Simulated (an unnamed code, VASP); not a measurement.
# Cross-check of ZrSnSe3S (1T-ZrSSe under 1T-SnSe2, AC) between VASP and the unnamed code, part 2 of 2

One calculation is typed for both programs; each brings its own data sets. How far apart do they land? Of the first pair: The structure shown is the start of the unnamed-code relaxation below; VASP solves that cell, so the two are compared at the walk's first step.

VASP 6.6.1 and the unnamed code.

So far: Starting point; the unnamed code: relaxation, PBE with D3(BJ).

## (3) VASP: single point, PBE with D3(BJ), start cell, pair 1

Level of this step: PBE with D3(BJ); plane waves and PAW (Se, Zr_sv, S, Sn_d) (VASP).

The same cell, functional, mesh and smearing now go to VASP, with its own data sets.

Lines of VASP's logs that name or quote its potential files are left out.

Contents of INCAR:

```
SYSTEM = ZrSnSe3S
PREC = Accurate
ENCUT = 400
EDIFF = 1E-06
NELM = 120
ISMEAR = -1
SIGMA = 0.05
LREAL = .FALSE.
ALGO = Normal
GGA = PE
IVDW = 12
NBANDS = 31
LASPH = .TRUE.
LORBIT = 11
LWAVE = .FALSE.
LCHARG = .FALSE.
ISIF = 2
LDIPOL = .TRUE.
IDIPOL = 3
DIPOL = 0.5 0.5 0.507
LVHAR = .TRUE.
GGA_COMPAT = .FALSE.
EFERMI = MIDGAP
NELMDL = -8
KPAR = 2
```

Contents of POSCAR:

```
ZrSnSe3S
1.0
    3.8050000000      0.0000000000      0.0000000000
   -1.9025000000      3.2952270000      0.0000000000
    0.0000000000      0.0000000000     47.9627470000
Se Zr S Sn
3 1 1 1
Direct
    0.6666666667      0.3333333333      0.4117779159
    0.3333333333      0.6666666667      0.5442194126
    0.0000000000      0.0000000000      0.5882220841
    0.0000000000      0.0000000000      0.4487791535
    0.3333333333      0.6666666667      0.4806283927
    0.6666666667      0.3333333333      0.5662207379
```

Contents of KPOINTS:

```
Automatic mesh
0
Gamma
12 12 1
0 0 0
```

PAW data sets: Se, Zr_sv, S and Sn_d (PBE family, release 64).

On the command line:

```console
mpirun -np 2 vasp_std
```

Numbers of over 12 decimals in the logs are rounded to 6 here.

Log:

```text
[banner, memory and clock lines left out]
running    2 mpi-ranks, on    1 nodes
 distrk:  each k-point on    1 cores,    2 groups
 distr:  one band on    1 cores,    1 groups

 POSCAR found type information on POSCAR SeZrS Sn
 POSCAR found :  4 types and       6 ions
 LDA part: xc-table for (Slater+PW92), standard interpolation
 POSCAR, INCAR and KPOINTS ok, starting setup
 FFT: planning ... GRIDC
 FFT: planning ... GRID_SOFT
 FFT: planning ... GRID
 WAVECAR not read
 entering main loop
       N       E                     dE             d eps       ncg     rms          rms(c)
DAV:   1     0.415858458372E+03    0.41586E+03   -0.18159E+04  1458   0.102E+03
DAV:   2     0.245997622262E+02   -0.39126E+03   -0.38362E+03  1633   0.266E+02
DAV:   3    -0.271604228219E+02   -0.51760E+02   -0.51442E+02  1554   0.112E+02
DAV:   4    -0.309805613376E+02   -0.38201E+01   -0.38129E+01  1972   0.263E+01
DAV:   5    -0.311568989102E+02   -0.17634E+00   -0.17631E+00  1812   0.413E+00
DAV:   6    -0.311596955066E+02   -0.27966E-02   -0.27965E-02  1756   0.641E-01
DAV:   7    -0.311598023280E+02   -0.10682E-03   -0.10682E-03  1876   0.120E-01
DAV:   8    -0.311598091511E+02   -0.68231E-05   -0.68226E-05  1972   0.229E-02    0.142E+01
DAV:   9    -0.285886124895E+02    0.25712E+01   -0.84720E+00  1341   0.149E+01    0.750E+00
DAV:  10    -0.284599716724E+02    0.12864E+00   -0.14290E+00  1666   0.554E+00    0.327E+00
DAV:  11    -0.284493559715E+02    0.10616E-01   -0.31038E-01  1670   0.249E+00    0.124E+00
DAV:  12    -0.284447804538E+02    0.45755E-02   -0.41484E-02  1508   0.123E+00    0.430E-01
DAV:  13    -0.284448000317E+02   -0.19578E-04   -0.84317E-03  1590   0.491E-01    0.156E-01
DAV:  14    -0.284446088943E+02    0.19114E-03   -0.14653E-03  1493   0.243E-01    0.497E-02
[...]
DAV:  21    -0.284448496086E+02   -0.47732E-04   -0.23030E-06  1086   0.437E-03    0.121E-03
DAV:  22    -0.284448692950E+02   -0.19686E-04   -0.65649E-07  1009   0.245E-03    0.920E-04
DAV:  23    -0.284448772172E+02   -0.79222E-05   -0.11444E-07   911   0.138E-03    0.514E-04
DAV:  24    -0.284448876517E+02   -0.10434E-04   -0.18398E-07   949   0.136E-03    0.422E-04
DAV:  25    -0.284448941270E+02   -0.64753E-05   -0.18853E-07   935   0.115E-03    0.265E-04
DAV:  26    -0.284448972734E+02   -0.31464E-05   -0.61631E-08   883   0.722E-04    0.137E-04
DAV:  27    -0.284448988145E+02   -0.15411E-05   -0.37948E-08   869   0.508E-04    0.110E-04
DAV:  28    -0.284448996133E+02   -0.79879E-06   -0.19344E-08   855   0.425E-04
   1 F= -.30318073E+02 E0= -.30317875E+02  d E =-.396693E-03
```

From OUTCAR (step 3):

```text
ion  position               nearest neighbor table
   1  0.667  0.333  0.412-   4 2.82   4 2.82   4 2.82
   2  0.333  0.667  0.544-   6 2.44   6 2.44   6 2.44
   3  0.000  0.000  0.588-   6 2.44   6 2.44   6 2.44
   4  0.000  0.000  0.449-   5 2.68   5 2.68   5 2.68   1 2.82   1 2.82   1 2.82
   5  0.333  0.667  0.481-   4 2.68   4 2.68   4 2.68
   6  0.667  0.333  0.566-   2 2.44   2 2.44   2 2.44   3 2.44   3 2.44   3 2.44

  LATTYP: Found a hexagonal cell.
 ALAT       =     3.8050000000
 C/A-ratio  =    12.6051897503

 Subroutine GETGRP returns: Found  6 space group operations
 (whereof  6 operations were pure point group operations)

The static configuration has the point symmetry C_3v.

 Found     19 irreducible k-points:

   k-points           NKPTS =     19   k-points in BZ     NKDIM =     19   number of bands    NBANDS=     31

   dimension x,y,z NGX =    28 NGY =   28 NGZ =  320
   dimension x,y,z NGXF=    56 NGYF=   56 NGZF=  640

   ENCUT  =  400.0 eV  29.40 Ry    5.42 a.u.   6.20  6.20 78.22*2*pi/ulx,y,z

   NELECT =      50.0000    total number of electrons

 k-points in reciprocal lattice and weights: Automatic mesh
   0.00000000  0.00000000  0.00000000       0.007
   0.08333333  0.00000000  0.00000000       0.042
   0.16666667  0.00000000  0.00000000       0.042
   0.25000000  0.00000000  0.00000000       0.042
   0.33333333  0.00000000  0.00000000       0.042
   0.41666667  0.00000000  0.00000000       0.042
   0.50000000  0.00000000  0.00000000       0.021
   0.08333333  0.08333333  0.00000000       0.042
   0.16666667  0.08333333  0.00000000       0.083
[...]
0.33333333  0.25000000  0.00000000       0.083
   0.33333333  0.33333333  0.00000000       0.014

 dipolmoment           0.000000      0.000000     -0.040261 electrons x Angstroem

 average (electrostatic) potential at core
       1 -60.3191       2 -61.2706       3 -61.2196       4 -87.7124       5 -93.9869
       6-110.6629

 E-fermi :  -2.8235

 k-point     1 :       0.0000    0.0000    0.0000
  band No.  band energies     occupation
    ...
     21      -5.2820      2.00000
     22      -4.7359      2.00000
     23      -3.7985      2.00000
     24      -3.0285      1.96735
     25      -3.0285      1.96735
     26      -2.3619      0.00020
     27      -1.7931      0.00000
     28      -1.7931      0.00000
     29      -1.4882      0.00000
     30      -0.5113      0.00000
    ...

 k-point     2 :       0.0833    0.0000    0.0000
  band No.  band energies     occupation
    ...
     21      -4.8310      2.00000
     22      -4.4257      2.00000
     23      -3.5579      2.00000
     24      -3.4445      1.99999
     25      -3.2091      1.99910
     26      -1.8429      0.00000
     27      -1.7609      0.00000
     28      -1.5867      0.00000
     29      -1.2890      0.00000
     30      -0.3711      0.00000
    ...

 k-point     3 :       0.1667    0.0000    0.0000
  band No.  band energies     occupation
    ...
     21      -4.4897      2.00000
     22      -4.3612      2.00000
     23      -4.1143      2.00000
     24      -3.5191      2.00000
     25      -3.2423      1.99954
     26      -1.9093      0.00000
     27      -1.2081      0.00000
     28      -1.1625      0.00000
     29      -0.9470      0.00000
     30      -0.1758      0.00000
    ...

 Edisp (eV)   -1.87317

  Total      13.17729    13.17729     8.97695    -0.00000     0.00000    -0.00000
  in kB      35.10692    35.10692    23.91638    -0.00000     0.00000    -0.00000
  external pressure =       31.38 kB  Pullay stress =        0.00 kB

  energy-cutoff  :      400.00
  volume of cell :      601.37
      direct lattice vectors                 reciprocal lattice vectors
     3.805000000  0.000000000  0.000000000     0.262812089  0.151734615  0.000000000
    -1.902500000  3.295227000  0.000000000     0.000000000  0.303469230  0.000000000
     0.000000000  0.000000000 47.962747000     0.000000000  0.000000000  0.020849515

 POSITION                                       TOTAL-FORCE (eV/Angst)
 -----------------------------------------------------------------------------------
      1.90250      1.09841     19.75000        -0.000000      0.000000      1.575771
     -0.00000      2.19682     26.10226        -0.000000     -0.000000     -5.519921
      0.00000      0.00000     28.21275         0.000000      0.000000      5.961496
      0.00000      0.00000     21.52468         0.000000      0.000000     -0.119209
     -0.00000      2.19682     23.05226         0.000000     -0.000000     -1.932483
      1.90250      1.09841     27.15750         0.000000      0.000000      0.034345
 -----------------------------------------------------------------------------------
    total drift:                               -0.000000     -0.000001      0.000357

  FREE ENERGIE OF THE ION-ELECTRON SYSTEM (eV)
  ---------------------------------------------------
  free  energy   TOTEN  =       -30.3180730513 eV

  energy  without entropy=      -30.3176763586  energy(sigma->0) =      -30.31787470

 vacuum level on the upper side and lower side of the slab         2.274         2.855

 total charge
# of ion       s       p       d       tot
------------------------------------------
    1        1.468   2.319   0.021   3.809
    2        1.484   2.530   0.064   4.078
    3        1.480   2.535   0.060   4.076
    4        2.154   5.991   1.353   9.498
    5        1.350   2.356   0.000   3.706
    6        1.056   1.385  10.307  12.748
--------------------------------------------------
tot          8.993  17.117  11.806  37.915

[... 3 further parts left out ...]
```

The gap is read on the k-mesh alone, so it is an upper bound where the band edges lie off the mesh.

## (4) Side by side

Known differences besides the potentials themselves: the unnamed code cuts the interaction across the vacuum, VASP repeats the sheet with a dipole correction (LDIPOL); the data sets hold 80 valence electrons in the unnamed code (on its default PAW (the set named soft_2) files) and 50 in VASP; the cutoff is 420 eV in the unnamed code and 400 eV in VASP. Total energies have different zeros and are not compared.

Forces (eV/Å; atoms numbered as in POSCAR):

```csv
atom,"unnamed code x, y, z","VASP x, y, z"
Se1,"0.000, 0.000, 1.587","0.000, 0.000, 1.576"
Se2,"0.000, 0.000, -5.500","0.000, 0.000, -5.520"
Se3,"0.000, 0.000, 5.940","0.000, 0.000, 5.961"
Zr4,"0.000, 0.000, -0.122","0.000, 0.000, -0.119"
S5,"0.000, 0.000, -1.937","0.000, 0.000, -1.932"
Sn6,"0.000, 0.000, 0.032","0.000, 0.000, 0.034"
```

The forces differ by 7.6 meV/Å r.m.s., which is 0.4 % of the r.m.s. force of 2.003 eV/Å (both taken over all components). Where the cell holds vacuum, a pressure given here is an average over it and none of the material.

## (5) the unnamed code: relaxation, PBE with D3(BJ)

This run makes the geometry at which the two programs are then compared.

The structure compared here is the end of the unnamed-code relaxation.

This is the run of step 2 again, met here at its other cell.

## (6) VASP: single point, PBE with D3(BJ), relaxed cell, pair 2

The same cell, functional, mesh and smearing now go to VASP, with its own data sets.

INCAR is that of step 3.

Contents of POSCAR:

```
ZrSnSe3S
1.0
    3.7579044168      0.0000000000      0.0000000000
   -1.8789522084      3.2544406899      0.0000000000
    0.0000000000      0.0000000000     47.9627468245
Se Zr S Sn
3 1 1 1
Direct
    0.6666666667      0.3333333333      0.4061804950
    0.3333333333      0.6666666667      0.5412008525
    0.0000000000      0.0000000000      0.6088585895
    0.0000000000      0.0000000000      0.4400116527
    0.3333333333      0.6666666667      0.4685625278
    0.6666666667      0.3333333333      0.5750335780
```

KPOINTS is that of step 3.

On the command line:

```console
mpirun -np 2 vasp_std
```

Log:

```text
[... set-up lines as in an earlier step ...]
 entering main loop
       N       E                     dE             d eps       ncg     rms          rms(c)
DAV:   1     0.401191022787E+03    0.40119E+03   -0.18044E+04  1442   0.102E+03
DAV:   2     0.182749764876E+02   -0.38292E+03   -0.37475E+03  1638   0.264E+02
DAV:   3    -0.309584738263E+02   -0.49233E+02   -0.48783E+02  1599   0.107E+02
DAV:   4    -0.343394433278E+02   -0.33810E+01   -0.33709E+01  2053   0.252E+01
[...]
DAV:  25    -0.322965548765E+02   -0.40433E-05   -0.73351E-08   960   0.877E-04    0.265E-04
DAV:  26    -0.322965582237E+02   -0.33472E-05   -0.11913E-07   943   0.798E-04    0.139E-04
DAV:  27    -0.322965587104E+02   -0.48672E-06   -0.12304E-08   869   0.446E-04
   1 F= -.34052314E+02 E0= -.34052269E+02  d E =-.901402E-04
```

Hardware: 2 MPI ranks of AMD EPYC 9R45 (Zen 5), shared host.

OUTCAR, selected parts (step 6):

```text
 Edisp (eV)   -1.75576

  Total      -0.00720    -0.00720     0.02860     0.00000     0.00000     0.00000
  in kB      -0.01967    -0.01967     0.07812     0.00000     0.00000     0.00000
  external pressure =        0.01 kB  Pullay stress =        0.00 kB

 POSITION                                       TOTAL-FORCE (eV/Angst)
 -----------------------------------------------------------------------------------
      1.87895      1.08481     19.48153         0.000000     -0.000000     -0.016065
     -0.00000      2.16963     25.95748         0.000000     -0.000000     -0.016718
      0.00000      0.00000     29.20253         0.000000      0.000000      0.016608
      0.00000      0.00000     21.10417         0.000000      0.000000      0.004485
     -0.00000      2.16963     22.47355         0.000000      0.000000      0.011317
      1.87895      1.08481     27.58019        -0.000000      0.000000      0.000372
 -----------------------------------------------------------------------------------
    total drift:                               -0.000001      0.000000      0.000254

  FREE ENERGIE OF THE ION-ELECTRON SYSTEM (eV)
  ---------------------------------------------------
  free  energy   TOTEN  =       -34.0523139148 eV

  energy  without entropy=      -34.0522237746  energy(sigma->0) =      -34.05226884

[... 1 part as in an earlier step ...]

[... 2 further parts left out ...]
[key lines of the parts left out:]
E-fermi :  -2.9116
```

## (7) Comparison

What differs besides the data sets and the points named for the pairs above, as far as they apply: the data sets hold 80 valence electrons in the unnamed code (on its default PAW (the set named soft_2) files) and 50 in VASP. Total energies have different zeros and are not compared.

The two programs side by side:

```csv
quantity,unnamed code,VASP,difference
gap on the k mesh (eV),0.638,0.629,+0.009
```

The largest component of a force difference here is 17 meV/Å. A gap on the mesh is an upper bound, since the band edges may lie between its points. Where the cell holds vacuum, a pressure given here is an average over it and none of the material.

## (8) Results

```json
{
 "r.m.s. force difference (single point, PBE with D3(BJ), start cell, pair 1)": "0.38 % of the r.m.s. force",
 "difference in gap on the k mesh (single point, PBE with D3(BJ), relaxed cell, pair 2)": "0.0093 eV",
 "r.m.s. force difference (single point, PBE with D3(BJ), relaxed cell, pair 2)": "7.0 meV/Å"
}
```

What this shows: The r.m.s. force difference is 7.0 meV/Å (single point, PBE with D3(BJ), relaxed cell, pair 2), within the 12 meV/Å picked in this series as the mark of a large difference. The data sets hold unlike numbers of valence electrons (80 in the unnamed code and 50 in VASP), so part of the differences may come from the potentials. How closely two codes agree says nothing of how well the functional describes the real material.

[Lines on the potential files, build, host, timing and source positions are cut from VASP's logs without a mark.]

[Logs are printed without paths, hosts, clocks, repeated set-up lines and the standing remarks that a program may print on its own settings, such as how far it seeks lower states.]

[Hosts, paths, dates, database ids (printed as entryN), source tags and the programs' standing remarks are cut or masked in the printed files.]

[VASP runs that did not converge can be left out without a line of their own.]
